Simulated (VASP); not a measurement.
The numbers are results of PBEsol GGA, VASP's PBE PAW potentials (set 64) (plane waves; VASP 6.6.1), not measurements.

A VASP calculation is set up with these files.

**POSCAR**
```
TbNi
1
    1.9016950000    -5.1732550000     0.0000000000
    1.9016950000     5.1732550000     0.0000000000
    0.0000000000     0.0000000000     4.2945420000
Tb Ni
2 2
Direct
  0.8610600000   0.1389400000   0.7500000000
  0.1389400000   0.8610600000   0.2500000000
  0.5707100000   0.4292900000   0.7500000000
  0.4292900000   0.5707100000   0.2500000000
```

### KPOINTS
```
kpoints
0
gamma
 5 5 5
```

INCAR:
```
! general
SYSTEM  = TbNi
PREC    = Accurate
ENCUT   = 300
LREAL   = .False.   ! projection in real space or not
LASPH   = .True.

! electronic loop
EDIFF   = 1E-6   ! SCF stop (eV)
NELM    = 100   ! most electronic steps
ALGO    = Normal   ! blocked Davidson
LMAXMIX = 6

! smearing
ISMEAR  = 0
SIGMA   = 0.2   ! width (eV)

! functional
GGA     = PS   ! PBEsol

! spin
ISPIN   = 2

! ions
ISIF    = 2

! output
LWAVE   = .False.
LCHARG  = .False.
LORBIT  = 11   ! lm-projected
```

POTCAR, in this order: Tb Ni (PBE.64 set). Program: vasp_std. The INCAR's line for the spin-polarised start is left out here.

The resulting files:

OUTCAR:
```
 ion  position               nearest neighbor table
   1  0.861  0.139  0.750-   3 2.88   3 2.88   4 2.95   4 2.95   4 2.95   4 2.95   3 3.00
   2  0.139  0.861  0.250-   4 2.88   4 2.88   3 2.95   3 2.95   3 2.95   3 2.95   4 3.00
   3  0.571  0.429  0.750-   4 2.60   4 2.60   1 2.88   1 2.88   2 2.95   2 2.95   2 2.95   2 2.95
                             1 3.00
   4  0.429  0.571  0.250-   3 2.60   3 2.60   2 2.88   2 2.88   1 2.95   1 2.95   1 2.95   1 2.95
                             2 3.00
  LATTYP: Found a base centered orthorhombic cell.
 ALAT       =     3.8033900000
 B/A-ratio  =     2.7203389608
 C/A-ratio  =     1.1291353240
 Subroutine PRICEL returns:
 Original cell was already a primitive cell.
 Subroutine GETGRP returns: Found  8 space group operations
The static configuration has the point symmetry C_2h.
 The point group associated with its full space group is D_2h.
The dynamic configuration has the point symmetry C_2h.
The overall configuration has the point symmetry C_2h.
 Subroutine INISYM returns: Found  8 space group operations
 Subroutine IBZKPT returns following result:
 Found     27 irreducible k-points:

 Following reciprocal coordinates:
            Coordinates               Weight
  0.000000  0.000000  0.000000      1.000000
  0.200000  0.000000  0.000000      4.000000
  0.400000 -0.000000  0.000000      4.000000
  0.200000  0.200000  0.000000      2.000000
  0.400000  0.200000  0.000000      4.000000
 -0.400000  0.200000  0.000000      4.000000
 -0.200000  0.200000  0.000000      2.000000
  0.400000  0.400000  0.000000      2.000000
 -0.400000  0.400000  0.000000      2.000000
  0.000000  0.000000  0.200000      2.000000
  0.200000  0.000000  0.200000      8.000000
  0.400000 -0.000000  0.200000      8.000000
  0.200000  0.200000  0.200000      4.000000
  0.400000  0.200000  0.200000      8.000000
 -0.400000  0.200000  0.200000      8.000000
 -0.200000  0.200000  0.200000      4.000000
  0.400000  0.400000  0.200000      4.000000
 -0.400000  0.400000  0.200000      4.000000
  0.000000  0.000000  0.400000      2.000000
  0.200000  0.000000  0.400000      8.000000
  0.400000 -0.000000  0.400000      8.000000
  0.200000  0.200000  0.400000      4.000000
  0.400000  0.200000  0.400000      8.000000
 -0.400000  0.200000  0.400000      8.000000
 -0.200000  0.200000  0.400000      4.000000
  0.400000  0.400000  0.400000      4.000000
 -0.400000  0.400000  0.400000      4.000000
   k-points           NKPTS =     27   k-points in BZ     NKDIM =     27   number of bands    NBANDS=     40
   number of dos      NEDOS =    301   number of ions     NIONS =      4
   total plane-waves  NPLWV =  24576
   dimension x,y,z NGX =    32 NGY =   32 NGZ =   24
   dimension x,y,z NGXF=    64 NGYF=   64 NGZF=   48
   ions per type =               2   2
   PREC   = accura    normal or accurate (medium, high low for compatibility)
   ISTART =      0    job   : 0-new  1-cont  2-samecut
   ICHARG =      2    charge: 1-file 2-atom 10-const
   ISPIN  =      2    spin polarized calculation?
   LNONCOLLINEAR =      F non collinear calculations
   LSORBIT =      F    spin-orbit coupling
   INIWAV =      1    electr: 0-lowe 1-rand  2-diag
   ENCUT  =  300.0 eV  22.05 Ry    4.70 a.u.   7.78  7.78  6.07*2*pi/ulx,y,z
   NELM   =    100;   NELMIN=  2; NELMDL= -5     # of ELM steps
   EDIFF  = 0.1E-05   stopping-criterion for ELM
   LREAL  =      F    real-space projection
   NLSPLINE    = F    spline interpolate recip. space projectors
   LMAXMIX     =    6 max onsite mixed and CHGCAR
   VOSKOWN=      0    Vosko Wilk Nusair interpolation
   EDIFFG = 0.1E-04   stopping-criterion for IOM
   NSW    =      0    number of steps for IOM
   NBLOCK =      1;   KBLOCK =      1    inner block; outer block
   IBRION =     -1    ionic relax: 0-MD 1-quasi-New 2-CG
...
```

**OSZICAR**
```
       N       E                     dE             d eps       ncg     rms          rms(c)
DAV:   1     0.371249804525E+03    0.37125E+03   -0.16038E+04  5344   0.254E+03
DAV:   2     0.444002921993E+02   -0.32685E+03   -0.29737E+03  4960   0.342E+02
DAV:   3    -0.229369819949E+02   -0.67337E+02   -0.63379E+02  4752   0.147E+02
DAV:   4    -0.341812359107E+02   -0.11244E+02   -0.11193E+02  8520   0.510E+01
DAV:   5    -0.347438920287E+02   -0.56266E+00   -0.56219E+00  6464   0.143E+01    0.783E+01
DAV:   6    -0.706359117111E+02   -0.35892E+02   -0.13458E+02  4368   0.242E+02    0.281E+02
DAV:   7    -0.437318898829E+02    0.26904E+02   -0.48627E+01  5520   0.765E+01    0.150E+02
DAV:   8    -0.392413607620E+02    0.44905E+01   -0.12505E+01  5984   0.618E+01    0.143E+02
DAV:   9    -0.995278968265E+02   -0.60287E+02   -0.30367E+02  6288   0.993E+01    0.158E+02
DAV:  10    -0.687268835106E+02    0.30801E+02   -0.13211E+01  7288   0.291E+01    0.141E+02
DAV:  11    -0.512317480264E+02    0.17495E+02   -0.47105E+00  6608   0.121E+01    0.115E+02
DAV:  12    -0.403926803229E+02    0.10839E+02   -0.91130E+00  5800   0.282E+01    0.860E+01
DAV:  13    -0.335659402485E+02    0.68267E+01   -0.77906E+00  6784   0.226E+01    0.528E+01
DAV:  14    -0.351595453102E+02   -0.15936E+01   -0.27152E+00  6848   0.146E+01    0.559E+01
DAV:  15    -0.304035533041E+02    0.47560E+01   -0.75511E+00  6632   0.289E+01    0.307E+01
DAV:  16    -0.320689259725E+02   -0.16654E+01   -0.38837E+00  7704   0.211E+01    0.327E+01
DAV:  17    -0.328575904535E+02   -0.78866E+00   -0.99739E-01  7352   0.725E+00    0.296E+01
DAV:  18    -0.332003840356E+02   -0.34279E+00   -0.15164E-01  7784   0.789E+00    0.288E+01
DAV:  19    -0.336427349555E+02   -0.44235E+00   -0.10116E-01  7904   0.407E+00    0.264E+01
DAV:  20    -0.346806584762E+02   -0.10379E+01   -0.38007E-01  7184   0.821E+00    0.217E+01
DAV:  21    -0.351878618396E+02   -0.50720E+00   -0.33352E-01  7120   0.461E+00    0.215E+01
DAV:  22    -0.350248552678E+02    0.16301E+00   -0.13201E-01  7320   0.378E+00    0.204E+01
DAV:  23    -0.350835961713E+02   -0.58741E-01   -0.20051E-02  8096   0.152E+00    0.201E+01
DAV:  24    -0.351232829005E+02   -0.39687E-01   -0.34062E-02  7120   0.258E+00    0.199E+01
DAV:  25    -0.346942604803E+02    0.42902E+00   -0.10917E-01  6624   0.540E+00    0.185E+01
DAV:  26    -0.343335983532E+02    0.36066E+00   -0.13042E-01  7208   0.386E+00    0.158E+01
DAV:  27    -0.343039501076E+02    0.29648E-01   -0.55138E-02  6816   0.114E+00    0.154E+01
DAV:  28    -0.342825530633E+02    0.21397E-01   -0.29935E-03  8016   0.284E-01    0.153E+01
DAV:  29    -0.341838989887E+02    0.98654E-01   -0.64884E-03  7552   0.110E+00    0.145E+01
DAV:  30    -0.339648226910E+02    0.21908E+00   -0.36532E-02  7024   0.250E+00    0.132E+01
DAV:  31    -0.337328628695E+02    0.23196E+00   -0.61343E-02  7336   0.300E+00    0.117E+01
DAV:  32    -0.336116071912E+02    0.12126E+00   -0.53555E-02  7264   0.201E+00    0.974E+00
DAV:  33    -0.335490056231E+02    0.62602E-01   -0.33129E-02  7808   0.135E+00    0.866E+00
DAV:  34    -0.334812904149E+02    0.67715E-01   -0.17491E-02  7760   0.139E+00    0.750E+00
DAV:  35    -0.334759141463E+02    0.53763E-02   -0.12907E-02  7256   0.533E-01    0.721E+00
DAV:  36    -0.334729164987E+02    0.29976E-02   -0.84683E-04  7888   0.167E-01    0.721E+00
DAV:  37    -0.335027156895E+02   -0.29799E-01   -0.29173E-03  7392   0.731E-01    0.750E+00
DAV:  38    -0.335457355925E+02   -0.43020E-01   -0.83763E-03  7080   0.104E+00    0.808E+00
DAV:  39    -0.335317729774E+02    0.13963E-01   -0.35107E-03  6832   0.711E-01    0.788E+00
DAV:  40    -0.334703296501E+02    0.61443E-01   -0.21125E-02  7224   0.166E+00    0.695E+00
DAV:  41    -0.333906669231E+02    0.79663E-01   -0.56694E-02  7224   0.243E+00    0.495E+00
DAV:  42    -0.333925944561E+02   -0.19275E-02   -0.18359E-02  7224   0.816E-01    0.420E+00
DAV:  43    -0.333782062398E+02    0.14388E-01   -0.39078E-03  7936   0.693E-01    0.375E+00
DAV:  44    -0.333798682064E+02   -0.16620E-02   -0.21809E-03  7608   0.368E-01    0.362E+00
DAV:  45    -0.333677642157E+02    0.12104E-01   -0.48089E-03  7472   0.787E-01    0.308E+00
DAV:  46    -0.333664771651E+02    0.12871E-02   -0.19237E-03  6912   0.372E-01    0.283E+00
DAV:  47    -0.333607358083E+02    0.57414E-02   -0.24551E-03  7600   0.521E-01    0.238E+00
DAV:  48    -0.333625230592E+02   -0.17873E-02   -0.89342E-04  6768   0.398E-01    0.201E+00
DAV:  49    -0.333610113975E+02    0.15117E-02   -0.48425E-04  7200   0.314E-01    0.181E+00
DAV:  50    -0.333600941970E+02    0.91720E-03   -0.27678E-04  7392   0.194E-01    0.162E+00
DAV:  51    -0.333560223251E+02    0.40719E-02   -0.11774E-02  7256   0.113E+00    0.998E-01
DAV:  52    -0.333562553457E+02   -0.23302E-03   -0.25014E-03  6560   0.364E-01    0.631E-01
DAV:  53    -0.333564082204E+02   -0.15287E-03   -0.36437E-04  7120   0.248E-01    0.421E-01
DAV:  54    -0.333564290851E+02   -0.20865E-04   -0.28872E-04  7048   0.168E-01    0.299E-01
DAV:  55    -0.333564469678E+02   -0.17883E-04   -0.66815E-05  6984   0.814E-02    0.231E-01
DAV:  56    -0.333565849634E+02   -0.13800E-03   -0.18086E-04  6792   0.163E-01    0.231E-01
DAV:  57    -0.333565126972E+02    0.72266E-04   -0.74991E-05  6352   0.101E-01    0.178E-01
DAV:  58    -0.333564869647E+02    0.25732E-04   -0.18702E-04  7120   0.173E-01    0.189E-01
DAV:  59    -0.333565164181E+02   -0.29453E-04   -0.46513E-05  7520   0.751E-02    0.162E-01
DAV:  60    -0.333565202882E+02   -0.38701E-05   -0.16996E-05  5544   0.412E-02    0.158E-01
DAV:  61    -0.333564926850E+02    0.27603E-04   -0.69263E-05  7280   0.130E-01    0.113E-01
DAV:  62    -0.333565227282E+02   -0.30043E-04   -0.26471E-05  6184   0.672E-02    0.982E-02
DAV:  63    -0.333565314700E+02   -0.87418E-05   -0.12826E-05  3144   0.479E-02    0.768E-02
DAV:  64    -0.333565443680E+02   -0.12898E-04   -0.46854E-05  5896   0.879E-02    0.542E-02
DAV:  65    -0.333565564778E+02   -0.12110E-04   -0.53007E-05  5464   0.849E-02    0.399E-02
DAV:  66    -0.333565707811E+02   -0.14303E-04   -0.30537E-05  4728   0.614E-02    0.322E-02
DAV:  67    -0.333565797683E+02   -0.89872E-05   -0.10415E-05  4640   0.288E-02    0.293E-02
DAV:  68    -0.333565770974E+02    0.26709E-05   -0.32197E-06  4272   0.213E-02    0.286E-02
DAV:  69    -0.333565779815E+02   -0.88409E-06   -0.63206E-07  2248   0.852E-03
   1 F= -.33356578E+02 E0= -.33186894E+02  d E =-.339368E+00  mag=    12.0424
```

File OUTCAR:
```
------------------------ aborting loop because EDIFF is reached ----------------------------------------
  FORCE on cell =-STRESS in cart. coord.  units (eV):
  Direction    XX          YY          ZZ          XY          YZ          ZX
  --------------------------------------------------------------------------------------
  Total       -3.5945838     -3.5749762     -4.2776748      0.0000000      0.0000000      0.0000000
  in kB      -68.1565487    -67.7847721    -81.1085708      0.0000000      0.0000000      0.0000000
  external PRESSURE =     -72.3499639 kB  Pullay stress =       0.0000000 kB
  volume of cell :       84.50
      direct lattice vectors                 reciprocal lattice vectors
     1.901695000 -5.173255000  0.000000000     0.262923339 -0.096650948  0.000000000
     1.901695000  5.173255000  0.000000000     0.262923339  0.096650948  0.000000000
     0.000000000  0.000000000  4.294542000     0.000000000  0.000000000  0.232853701
 POSITION                                       TOTAL-FORCE (eV/Angst)
 -----------------------------------------------------------------------------------
      1.90169     -3.73571      3.22091         0.000000     -0.137311      0.000000
      1.90169      3.73571      1.07364         0.000000      0.137311      0.000000
      1.90170     -0.73160      3.22091         0.000000      0.127533      0.000000
      1.90170      0.73160      1.07364         0.000000     -0.127533     -0.000000
 -----------------------------------------------------------------------------------
    total drift:                                0.000000     -0.000000      0.000000
  FREE ENERGIE OF THE ION-ELECTRON SYSTEM (eV)
  ---------------------------------------------------
  free  energy   TOTEN  =       -33.3565779815 eV

  energy  without entropy=      -33.0172098552  energy(sigma->0) =      -33.18689392

 total charge

# of ion       s       p       d       f       tot
--------------------------------------------------
    1        2.069   5.597   0.492   8.097  16.255
    2        2.069   5.597   0.492   8.097  16.255
    3        0.567   0.288   8.345   0.000   9.200
    4        0.567   0.288   8.345   0.000   9.200
--------------------------------------------------
tot          5.271  11.769  17.675  16.194  50.909

 magnetization (x)

# of ion       s       p       d       f       tot
--------------------------------------------------
    1        0.002  -0.039   0.070   5.727   5.761
    2        0.002  -0.039   0.070   5.727   5.761
    3       -0.007   0.011   0.052   0.000   0.057
    4       -0.007   0.011   0.052   0.000   0.057
--------------------------------------------------
tot         -0.009  -0.056   0.245  11.454  11.635
```
(Selected blocks of OUTCAR.)

At this cut-off the stress carries a Pulay error, which pulls relaxed volumes low. The run starts ferromagnetic, with 6 μB on each Tb and none on Ni; other magnetic orders aren't compared here. Tb's 4f electrons are treated as valence without a Hubbard U or spin–orbit coupling. Plain GGA describes such localised shells poorly, and the moments leave out the orbital part, which is large in Tb.

The structure comes from a computed database's TbNi entry; how it stands against other phases isn't given here. The cell was not relaxed at this level. The k-mesh is coarse (spacing up to 0.35 per Å, 2π included), so the numbers may not be converged in it.
